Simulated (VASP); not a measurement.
```
Tl
1.0
    1.71119    -2.95233     0.00000
    1.71119     2.95233     0.00000
    0.00000     0.00000     5.44189
Tl
2
Direct
  0.33333   0.66667   0.25000
  0.69533   0.36200   0.75000
```

These are PBE GGA, VASP's PBE PAW potentials (set 64) (plane waves; VASP) values and carry that method's errors. Run with 400 eV cut-off, 11×11×6 Γ-centred mesh, first-order Methfessel-Paxton smearing of 0.10 eV, potentials Tl_d.

Unless said otherwise, spin-orbit coupling is left out, though it shifts the bands of the heavy elements here.

Task: Predict the energy per atom (σ→0), pressure, band gap (on the k-mesh) with the smallest direct gap where there is one.

Result: 
```
Property                                                    Result
------------------------  ----------------------------------------
band gap (on the k-mesh)  none (metal, semimetal or under 0.01 eV)
energy per atom (σ→0)                               -2.174 eV/atom
pressure                                                  4.93 GPa
```

Only differences to runs with the same potentials and settings are physical.

The compound is Tl in the hcp structure. The cell was not relaxed at this level, atoms are displaced from their ideal sites.
